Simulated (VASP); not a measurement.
Calculation: PBE GGA, VASP's PBE PAW potentials (set 64) (plane waves; VASP).

VASP ran on this input.

**KPOINTS**
```
Automatic mesh
0
Monkhorst-Pack
2 2 1
0 0 0
```

INCAR:
```
SYSTEM = Ru36Ta less a layer
PREC = Normal; ENCUT = 400; LREAL = Auto
LASPH = .True.; ISYM = 0
EDIFF = 1E-5; NELM = 100; NELMIN = 4
ALGO = Fast; LMAXMIX = 6
ISMEAR = 1; SIGMA = 0.1
GGA = PE
IBRION = 2; NSW = 60; ISIF = 2
EDIFFG = -0.03
LWAVE = .False.; LCHARG = .False.
```

**POSCAR**
```
Ru36Ta less a layer
1
    8.1480306808     0.0000000000     0.0000000000
    4.0740153404     7.0564020307     0.0000000000
    0.0000000000     0.0000000000    20.4066461649
Ru Ta
27 1
Direct
  0.0000000000   0.0000000000   0.4476000000
  0.3333330000   0.0000000000   0.4476000000
  0.6666670000   0.0000000000   0.4476000000
  0.0000000000   0.3333330000   0.4476000000
  0.3333330000   0.3333330000   0.4476000000
  0.6666670000   0.3333330000   0.4476000000
  0.0000000000   0.6666670000   0.4476000000
  0.3333330000   0.6666670000   0.4476000000
  0.6666670000   0.6666670000   0.4476000000
 -0.1111110000   0.2222220000   0.5524000000
  0.2222220000   0.2222220000   0.5524000000
  0.5555560000   0.2222220000   0.5524000000
 -0.1111110000   0.5555560000   0.5524000000
  0.2222220000   0.5555560000   0.5524000000
  0.5555560000   0.5555560000   0.5524000000
 -0.1111110000   0.8888890000   0.5524000000
  0.2222220000   0.8888890000   0.5524000000
  0.5555560000   0.8888890000   0.5524000000
  0.0000000000   0.0000000000   0.6571990000
  0.3333330000   0.0000000000   0.6571990000
  0.6666670000   0.0000000000   0.6571990000
  0.0000000000   0.3333330000   0.6571990000
  0.3333330000   0.3333330000   0.6571990000
  0.6666670000   0.3333330000   0.6571990000
  0.0000000000   0.6666670000   0.6571990000
  0.3333330000   0.6666670000   0.6571990000
  0.6666670000   0.6666670000   0.6571990000
  0.5555560000   0.5555560000   0.7531440000
```

POTCAR, in this order: Ru Ta (PBE.64 set). Program: vasp_std.

Output

OSZICAR:
```
...
RMM:  14    -0.243171931163E+03   -0.19494E-04   -0.86862E-05  1481   0.151E-02    0.177E-02
RMM:  15    -0.243171962825E+03   -0.31661E-04   -0.81972E-05  1424   0.146E-02    0.118E-02
RMM:  16    -0.243171981237E+03   -0.18412E-04   -0.12143E-05   929   0.800E-03    0.648E-03
RMM:  17    -0.243171988912E+03   -0.76751E-05   -0.61213E-06   901   0.533E-03
   2 F= -.24317199E+03 E0= -.24317579E+03  d E =-.752391E+00
       N       E                     dE             d eps       ncg     rms          rms(c)
DAV:   1    -0.243181258882E+03   -0.92776E-02   -0.31499E+00  1728   0.393E+00    0.573E-01
RMM:   2    -0.243197938819E+03   -0.16680E-01   -0.82052E-02  1730   0.698E-01    0.888E-01
RMM:   3    -0.243186142558E+03    0.11796E-01   -0.24868E-02  1782   0.355E-01    0.484E-01
RMM:   4    -0.243185512365E+03    0.63019E-03   -0.18513E-02  1826   0.278E-01    0.384E-01
RMM:   5    -0.243183766166E+03    0.17462E-02   -0.56906E-03  1638   0.192E-01    0.140E-01
RMM:   6    -0.243183885434E+03   -0.11927E-03   -0.39290E-03  1922   0.126E-01    0.125E-01
RMM:   7    -0.243183649739E+03    0.23570E-03   -0.10199E-03  1752   0.725E-02    0.415E-02
RMM:   8    -0.243183689074E+03   -0.39335E-04   -0.66603E-04  2124   0.391E-02    0.356E-02
RMM:   9    -0.243183695958E+03   -0.68836E-05   -0.21432E-04  1924   0.266E-02    0.193E-02
RMM:  10    -0.243183696135E+03   -0.17708E-06   -0.41237E-05  1155   0.129E-02
   3 F= -.24318370E+03 E0= -.24318744E+03  d E =-.764098E+00
       N       E                     dE             d eps       ncg     rms          rms(c)
DAV:   1    -0.243256328713E+03   -0.72633E-01   -0.51690E+01  1584   0.158E+01    0.184E+00
RMM:   2    -0.243353453193E+03   -0.97124E-01   -0.93366E-01  1624   0.289E+00    0.176E+00
RMM:   3    -0.243325578237E+03    0.27875E-01   -0.22077E-01  1697   0.135E+00    0.133E+00
RMM:   4    -0.243346678325E+03   -0.21100E-01   -0.18627E-01  1980   0.828E-01    0.159E+00
RMM:   5    -0.243305366237E+03    0.41312E-01   -0.59463E-02  1678   0.565E-01    0.475E-01
RMM:   6    -0.243304820646E+03    0.54559E-03   -0.35655E-02  1854   0.381E-01    0.315E-01
RMM:   7    -0.243304170087E+03    0.65056E-03   -0.12939E-02  1978   0.216E-01    0.140E-01
RMM:   8    -0.243304245471E+03   -0.75384E-04   -0.42332E-03  2017   0.114E-01    0.114E-01
RMM:   9    -0.243304071778E+03    0.17369E-03   -0.99004E-04  1799   0.657E-02    0.454E-02
RMM:  10    -0.243304108432E+03   -0.36654E-04   -0.56764E-04  1999   0.426E-02    0.461E-02
RMM:  11    -0.243304108185E+03    0.24670E-06   -0.21245E-04  1867   0.295E-02    0.329E-02
RMM:  12    -0.243304107904E+03    0.28109E-06   -0.13345E-04  1790   0.204E-02    0.208E-02
RMM:  13    -0.243304104091E+03    0.38131E-05   -0.30672E-05  1048   0.114E-02
   4 F= -.24330410E+03 E0= -.24330815E+03  d E =-.120408E+00
       N       E                     dE             d eps       ncg     rms          rms(c)
DAV:   1    -0.243304470681E+03   -0.36278E-03   -0.19890E-01  1776   0.978E-01    0.113E-01
RMM:   2    -0.243304773160E+03   -0.30248E-03   -0.31457E-03  1599   0.171E-01    0.100E-01
RMM:   3    -0.243304682543E+03    0.90618E-04   -0.78270E-04  1657   0.828E-02    0.689E-02
RMM:   4    -0.243304894135E+03   -0.21159E-03   -0.88597E-04  2014   0.517E-02    0.121E-01
RMM:   5    -0.243304623913E+03    0.27022E-03   -0.27447E-04  1682   0.365E-02    0.235E-02
RMM:   6    -0.243304636957E+03   -0.13044E-04   -0.20414E-04  1894   0.246E-02    0.239E-02
RMM:   7    -0.243304630749E+03    0.62083E-05   -0.49504E-05  1266   0.151E-02
   5 F= -.24330463E+03 E0= -.24330868E+03  d E =-.120935E+00
       N       E                     dE             d eps       ncg     rms          rms(c)
DAV:   1    -0.243321690925E+03   -0.17054E-01   -0.57046E+00  1584   0.531E+00    0.492E-01
RMM:   2    -0.243326824851E+03   -0.51339E-02   -0.69733E-02  1601   0.841E-01    0.440E-01
RMM:   3    -0.243326609395E+03    0.21546E-03   -0.21544E-02  1857   0.388E-01    0.316E-01
RMM:   4    -0.243327491882E+03   -0.88249E-03   -0.11319E-02  1911   0.220E-01    0.332E-01
RMM:   5    -0.243326126073E+03    0.13658E-02   -0.61003E-03  1865   0.149E-01    0.168E-01
RMM:   6    -0.243326023571E+03    0.10250E-03   -0.31010E-03  1932   0.107E-01    0.132E-01
RMM:   7    -0.243325702838E+03    0.32073E-03   -0.69596E-04  1650   0.659E-02    0.342E-02
RMM:   8    -0.243325722716E+03   -0.19877E-04   -0.38531E-04  2108   0.310E-02    0.209E-02
RMM:   9    -0.243325738683E+03   -0.15968E-04   -0.12212E-04  1743   0.192E-02    0.174E-02
RMM:  10    -0.243325741512E+03   -0.28281E-05   -0.27269E-05  1027   0.112E-02
   6 F= -.24332574E+03 E0= -.24332924E+03  d E =-.211108E-01
       N       E                     dE             d eps       ncg     rms          rms(c)
DAV:   1    -0.243326472420E+03   -0.73374E-03   -0.36824E-01  1632   0.135E+00    0.127E-01
RMM:   2    -0.243326834390E+03   -0.36197E-03   -0.47217E-03  1614   0.216E-01    0.118E-01
RMM:   3    -0.243326788822E+03    0.45568E-04   -0.13715E-03  1834   0.987E-02    0.793E-02
RMM:   4    -0.243326849089E+03   -0.60267E-04   -0.75330E-04  1969   0.560E-02    0.778E-02
RMM:   5    -0.243326798156E+03    0.50933E-04   -0.43368E-04  1830   0.384E-02    0.522E-02
RMM:   6    -0.243326777644E+03    0.20512E-04   -0.22363E-04  1911   0.288E-02    0.335E-02
RMM:   7    -0.243326759069E+03    0.18575E-04   -0.46518E-05  1272   0.167E-02    0.954E-03
RMM:   8    -0.243326759891E+03   -0.82144E-06   -0.14650E-05   918   0.807E-03
   7 F= -.24332676E+03 E0= -.24333010E+03  d E =-.221291E-01
       N       E                     dE             d eps       ncg     rms          rms(c)
DAV:   1    -0.243329210883E+03   -0.24518E-02   -0.99702E-01  1616   0.223E+00    0.160E-01
RMM:   2    -0.243330503904E+03   -0.12930E-02   -0.11243E-02  1592   0.351E-01    0.194E-01
RMM:   3    -0.243330465292E+03    0.38612E-04   -0.43251E-03  1980   0.163E-01    0.136E-01
RMM:   4    -0.243330394581E+03    0.70711E-04   -0.16935E-03  1823   0.904E-02    0.119E-01
RMM:   5    -0.243330173980E+03    0.22060E-03   -0.76178E-04  1688   0.671E-02    0.447E-02
RMM:   6    -0.243330198177E+03   -0.24198E-04   -0.45709E-04  1833   0.465E-02    0.422E-02
RMM:   7    -0.243330173003E+03    0.25174E-04   -0.14737E-04  1759   0.274E-02    0.136E-02
RMM:   8    -0.243330176204E+03   -0.32010E-05   -0.59914E-05  1288   0.132E-02
   8 F= -.24333018E+03 E0= -.24333347E+03  d E =-.341631E-02
       N       E                     dE             d eps       ncg     rms          rms(c)
DAV:   1    -0.243330283474E+03   -0.11047E-03   -0.14218E-01  1632   0.841E-01    0.608E-02
RMM:   2    -0.243330476875E+03   -0.19340E-03   -0.16811E-03  1597   0.134E-01    0.730E-02
RMM:   3    -0.243330480937E+03   -0.40619E-05   -0.68267E-04  2009   0.626E-02    0.534E-02
RMM:   4    -0.243330470168E+03    0.10769E-04   -0.25949E-04  1850   0.341E-02    0.445E-02
RMM:   5    -0.243330442553E+03    0.27615E-04   -0.11116E-04  1694   0.246E-02    0.181E-02
RMM:   6    -0.243330446034E+03   -0.34817E-05   -0.65189E-05  1493   0.181E-02
   9 F= -.24333045E+03 E0= -.24333375E+03  d E =-.368614E-02
       N       E                     dE             d eps       ncg     rms          rms(c)
DAV:   1    -0.243330842338E+03   -0.39979E-03   -0.36995E-01  1624   0.136E+00    0.108E-01
RMM:   2    -0.243331251757E+03   -0.40942E-03   -0.46750E-03  1599   0.223E-01    0.939E-02
RMM:   3    -0.243331316532E+03   -0.64775E-04   -0.16221E-03  1908   0.104E-01    0.822E-02
RMM:   4    -0.243331401186E+03   -0.84654E-04   -0.88073E-04  2008   0.562E-02    0.101E-01
RMM:   5    -0.243331239215E+03    0.16197E-03   -0.31528E-04  1742   0.386E-02    0.354E-02
RMM:   6    -0.243331238775E+03    0.43999E-06   -0.20327E-04  1812   0.301E-02    0.277E-02
RMM:   7    -0.243331230263E+03    0.85116E-05   -0.56533E-05  1360   0.170E-02
  10 F= -.24333123E+03 E0= -.24333463E+03  d E =-.784229E-03
```

File OUTCAR:
```
------------------------ aborting loop because EDIFF is reached ----------------------------------------
  FORCE on cell =-STRESS in cart. coord.  units (eV):
  Direction    XX          YY          ZZ          XY          YZ          ZX
  --------------------------------------------------------------------------------------
  Total      -23.3606870    -23.3616575     -0.0432987      0.0004867      0.0600526      0.1040694
  in kB      -31.8998461    -31.9011713     -0.0591259      0.0006646      0.0820040      0.1421105
  external PRESSURE =     -21.2867144 kB  Pullay stress =       0.0000000 kB
  volume of cell :     1173.30
      direct lattice vectors                 reciprocal lattice vectors
     8.148030681  0.000000000  0.000000000     0.122729042 -0.070857641  0.000000000
     4.074015340  7.056402031  0.000000000     0.000000000  0.141715281  0.000000000
     0.000000000  0.000000000 20.406646165     0.000000000  0.000000000  0.049003643
 POSITION                                       TOTAL-FORCE (eV/Angst)
 -----------------------------------------------------------------------------------
      0.01709      0.00986      9.19322        -0.000857     -0.000459     -0.011355
      2.71477      0.00958      9.20193        -0.004697      0.007314     -0.003162
      5.41710      0.00935      9.19115        -0.002934      0.007982      0.007443
      1.36568      2.34627      9.20194         0.003992     -0.007714     -0.003223
      4.06479      2.34680      9.20209        -0.007413     -0.004273     -0.006861
      6.79160      2.36418      9.22667         0.000558      0.003958     -0.002788
      2.71665      4.68667      9.19115         0.005439     -0.006442      0.007552
      5.44324      4.69961      9.22667         0.003737     -0.001529     -0.002772
      8.13840      4.69871      9.22890         0.000275      0.000145      0.001701
      8.15434      1.56215     11.25725        -0.002478      0.007500      0.005448
      2.71471      1.56734     11.30956         0.005851      0.003355      0.005152
      5.42556      1.56271     11.25487        -0.002770      0.000898     -0.000473
      9.51629      3.91649     11.25723        -0.001354      0.001278     -0.000267
      4.06613      3.91731     11.25487        -0.000693     -0.002753     -0.000453
      6.78847      3.91933     11.26896         0.000552      0.000278      0.000513
     10.86341      6.27202     11.25737        -0.000115     -0.000461     -0.009684
      5.43004      6.28078     11.25725         0.005136     -0.005848      0.005463
      8.14992      6.28311     11.25724         0.000462     -0.001796     -0.000290
     12.20789      7.04823     13.33674        -0.000336     -0.000178     -0.001894
      2.71626      0.01904     13.36106        -0.001473     -0.003894      0.006139
      9.51856      7.04867     13.33873        -0.000082      0.004453     -0.002135
      1.37462      2.34283     13.36106        -0.004117      0.000688      0.006106
      4.05615      2.34182     13.36118         0.002141      0.001225     -0.007408
      6.79001      2.29725     13.41462         0.001126      0.006690      0.010689
     10.86360      4.71897     13.33873         0.003808     -0.002195     -0.002266
      5.38448      4.73169     13.41463         0.006347     -0.002369      0.010683
      8.19643      4.73221     13.41130        -0.015116     -0.008746      0.006079
      6.79048      3.92049     15.15363         0.005010      0.002896     -0.017937
 -----------------------------------------------------------------------------------
    total drift:                               -0.063035     -0.036401      0.059639
  FREE ENERGIE OF THE ION-ELECTRON SYSTEM (eV)
  ---------------------------------------------------
  free  energy   TOTEN  =      -243.3312302631 eV

  energy  without entropy=     -243.3414233002  energy(sigma->0) =     -243.33462794

 reached required accuracy - stopping structural energy minimisation
```
(Selected blocks of OUTCAR.)

**CONTCAR**
```
Ru36Ta less a layer
   1.00000000000000
     8.1480306807999998    0.0000000000000000    0.0000000000000000
     4.0740153403999999    7.0564020307000002    0.0000000000000000
     0.0000000000000000    0.0000000000000000   20.4066461648999997
  Ru              Ta
    27     1
Direct
     0.0013980758006508    0.0013975708092651    0.4505013582368411
     0.3325019928578939    0.0013576858589129    0.4509283254718944
     0.6641735091506168    0.0013245500480062    0.4503995970643917
     0.0013575235724590    0.3325017376128407    0.4509285869479518
     0.3325786671170552    0.3325779056584169    0.4509358764132513
     0.6660064406562133    0.3350403575683196    0.4521404406444590
     0.0013251034878538    0.6641728893516416    0.4503997262120106
     0.3350399561128075    0.6660070113577450    0.4521402558310373
     0.6658787721083129    0.6658790457972215    0.4522496514850068
     0.8900838786767826    0.2213810947079465    0.5516464644257890
     0.2221160139094490    0.2221156236967623    0.5542096343663137
     0.5551432278050131    0.2214599375229344    0.5515297677102516
     0.8904125143273448    0.5550261675055465    0.5516454546072141
     0.2214608173073441    0.5551427451359768    0.5515295830758646
     0.5554280215812569    0.5554284496144000    0.5522200712984038
     0.8888351723199770    0.8888413092014318    0.5516520169619333
     0.2213821919785045    0.8900831513662230    0.5516463490483597
     0.5550260993366473    0.8904120708782574    0.5516455315283354
     0.9988418506008678    0.9988417150107083    0.6535488178000217
     0.3320147888008923    0.0026981072252805    0.6547405266301295
     0.6687511487521647    0.9989040423979180    0.6536464932494609
     0.0026982802247801    0.3320146630114214    0.6547406075937323
     0.3318712597995037    0.3318717847440136    0.6547465876801115
     0.6705534662670116    0.3255548090387345    0.6573654410512744
     0.9989044691209648    0.6687502822222887    0.6536464828443259
     0.3255551607660933    0.6705532086159679    0.6573657046826414
     0.6706264424242531    0.6706263483538144    0.6572026451470184
     0.5555921551373002    0.5555927356880187    0.7425830019919597
```

The cell holds a wide vacuum, so values per volume refer to the whole cell.

The cell is a thin slab with vacuum, built from Ru (hcp): Ta adatom in a hollow site of the close-packed face, above a Ru atom of the second layer.
